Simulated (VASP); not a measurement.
Output of a VASP run:

**OSZICAR**
```
...
DAV:   5    -0.748730417670E+02   -0.42740E-02   -0.42709E-02  1260   0.139E+00    0.800E+00
DAV:   6    -0.710926132017E+02    0.37804E+01   -0.10310E+00  1256   0.757E+00    0.529E+00
DAV:   7    -0.657367260207E+02    0.53559E+01   -0.21068E+00  1216   0.831E+00    0.163E+00
DAV:   8    -0.679846157574E+02   -0.22479E+01   -0.74454E-01  1176   0.603E+00    0.647E-01
DAV:   9    -0.685423853911E+02   -0.55777E+00   -0.52831E-01  1160   0.521E+00    0.422E-01
DAV:  10    -0.686438360013E+02   -0.10145E+00   -0.57539E-02  1184   0.253E+00    0.324E-01
DAV:  11    -0.686297442672E+02    0.14092E-01   -0.91964E-03  1224   0.101E+00    0.204E-01
DAV:  12    -0.686492613473E+02   -0.19517E-01   -0.62617E-03  1220   0.634E-01    0.409E-02
DAV:  13    -0.686693980979E+02   -0.20137E-01   -0.13514E-02  1104   0.119E+00    0.374E-02
DAV:  14    -0.686694150639E+02   -0.16966E-04   -0.18107E-04  1292   0.112E-01    0.260E-02
DAV:  15    -0.686694574717E+02   -0.42408E-04   -0.14354E-04  1232   0.112E-01    0.273E-02
DAV:  16    -0.686699592599E+02   -0.50179E-03   -0.17748E-04  1156   0.145E-01    0.147E-02
DAV:  17    -0.686700624088E+02   -0.10315E-03   -0.56692E-05  1244   0.757E-02    0.536E-03
DAV:  18    -0.686700582137E+02    0.41951E-05   -0.55532E-06  1264   0.247E-02    0.134E-03
DAV:  19    -0.686700616867E+02   -0.34730E-05   -0.91871E-07   828   0.103E-02    0.834E-04
DAV:  20    -0.686700626704E+02   -0.98377E-06   -0.43179E-07   780   0.717E-03
   1 F= -.68670063E+02 E0= -.68670063E+02  d E =-.686701E+02
       N       E                     dE             d eps       ncg     rms          rms(c)
DAV:   1    -0.687019187724E+02   -0.31857E-01   -0.10338E+00  1244   0.584E+00    0.105E+00
DAV:   2    -0.686783819717E+02    0.23537E-01   -0.61934E-02  1144   0.159E+00    0.389E-01
DAV:   3    -0.686737095986E+02    0.46724E-02   -0.24556E-02  1108   0.897E-01    0.156E-01
DAV:   4    -0.686743111856E+02   -0.60159E-03   -0.19022E-03  1116   0.427E-01    0.105E-01
DAV:   5    -0.686725688920E+02    0.17423E-02   -0.23172E-03  1096   0.425E-01    0.528E-02
DAV:   6    -0.686744255982E+02   -0.18567E-02   -0.13248E-03  1104   0.347E-01    0.211E-02
DAV:   7    -0.686744963328E+02   -0.70735E-04   -0.98248E-05  1256   0.974E-02    0.602E-03
DAV:   8    -0.686745127324E+02   -0.16400E-04   -0.31267E-05  1168   0.579E-02    0.211E-03
DAV:   9    -0.686745153949E+02   -0.26625E-05   -0.96614E-06  1176   0.332E-02    0.188E-03
DAV:  10    -0.686745221689E+02   -0.67740E-05   -0.38670E-06  1204   0.208E-02    0.195E-03
DAV:  11    -0.686745225001E+02   -0.33116E-06   -0.31177E-07   792   0.656E-03
   2 F= -.68674523E+02 E0= -.68674523E+02  d E =-.445983E-02
       N       E                     dE             d eps       ncg     rms          rms(c)
DAV:   1    -0.686782705188E+02   -0.37483E-02   -0.98889E-02  1236   0.182E+00    0.329E-01
DAV:   2    -0.686759408839E+02    0.23296E-02   -0.58020E-03  1136   0.490E-01    0.120E-01
DAV:   3    -0.686754986451E+02    0.44224E-03   -0.23520E-03  1112   0.279E-01    0.492E-02
DAV:   4    -0.686755490298E+02   -0.50385E-04   -0.20261E-04  1096   0.141E-01    0.307E-02
DAV:   5    -0.686754541586E+02    0.94871E-04   -0.23546E-04  1088   0.136E-01    0.169E-02
DAV:   6    -0.686755832056E+02   -0.12905E-03   -0.12869E-04  1100   0.108E-01    0.647E-03
DAV:   7    -0.686755952481E+02   -0.12043E-04   -0.11038E-05  1240   0.331E-02    0.171E-03
DAV:   8    -0.686755962199E+02   -0.97181E-06   -0.31515E-06  1064   0.183E-02
   3 F= -.68675596E+02 E0= -.68675596E+02  d E =-.553355E-02
```

File OUTCAR:
```
------------------------ aborting loop because EDIFF is reached ----------------------------------------
  FORCE on cell =-STRESS in cart. coord.  units (eV):
  Direction    XX          YY          ZZ          XY          YZ          ZX
  --------------------------------------------------------------------------------------
  Total       -0.0206559      0.0299235      0.0744335     -0.0000000      0.0000000      0.0000000
  in kB       -0.1961009      0.2840844      0.7066491     -0.0000000      0.0000000      0.0000000
  external PRESSURE =       0.2648775 kB  Pullay stress =       0.0000000 kB
  volume of cell :      168.76
      direct lattice vectors                 reciprocal lattice vectors
    -2.868856128  5.296437916  2.776659991     0.000000000  0.094403070  0.180072462
     2.868856128 -5.296437916  2.776659991     0.174285491  0.000000000  0.180072462
     2.868856128  5.296437916 -2.776659991     0.174285491  0.094403070  0.000000000
 POSITION                                       TOTAL-FORCE (eV/Angst)
 -----------------------------------------------------------------------------------
      0.00000      0.00000      1.38833        -0.000000     -0.000000      0.000000
      0.00000      0.00000      4.16499        -0.000000      0.000000     -0.000000
      1.20176      1.20084     -0.00000        -0.011809     -0.013167     -0.000000
      1.66710      4.09559      2.77666         0.011809      0.013167      0.000000
      1.20176     -1.20084      2.77666        -0.011809      0.013167      0.000000
      1.66710      6.49728      0.00000         0.011809     -0.013167      0.000000
 -----------------------------------------------------------------------------------
    total drift:                                0.000000      0.000000     -0.000000
  FREE ENERGIE OF THE ION-ELECTRON SYSTEM (eV)
  ---------------------------------------------------
  free  energy   TOTEN  =       -68.6755962199 eV

  energy  without entropy=      -68.6755962199  energy(sigma->0) =      -68.67559622

 reached required accuracy - stopping structural energy minimisation
```
(Selected blocks of OUTCAR.)

### POSCAR
```
BeBr2
1
   -2.8595482401     5.2776788814     2.7638964870
    2.8595482401    -5.2776788814     2.7638964870
    2.8595482401     5.2776788814    -2.7638964870
Be Br
2 4
Direct
  0.2500000000   0.2500000000   0.0000000000
  0.7500000000   0.7500000000   0.0000000000
  0.1130218255   0.2088104796   0.3218323051
  0.8869781745   0.7911895204   0.6781676949
  0.3869781745   0.7088104796   0.0957886541
  0.6130218255   0.2911895204   0.9042113459
```

Problem. Reconstruct the remaining input files.

Solution. One answer among several that fit: the input of the run itself, r2SCAN meta-GGA, plane waves, VASP's PBE PAW potentials (set 64).

**INCAR**
```
SYSTEM = BeBr2
PREC = Accurate; ENCUT = 400; LREAL = F
LASPH = T
EDIFF = 1E-6; NELM = 100; ALGO = Normal
LMAXMIX = 4; LMIXTAU = T
ISMEAR = 0; SIGMA = 0.05
METAGGA = R2SCAN
IBRION = 2; NSW = 60; ISIF = 3
EDIFFG = -0.02
LWAVE = F; LCHARG = F
```

KPOINTS:
```
Automatic mesh
0
Gamma
5 5 5
0 0 0
```

POTCAR, in this order: Be Br (PBE.64 set). Program: vasp_std.

The structure comes from a computed database's BeBr2 entry (Ibam); how it stands against other phases isn't given here. This run relaxes it. Symmetry was kept, so distortions that lower it aren't found. The start is the result of an earlier pass.
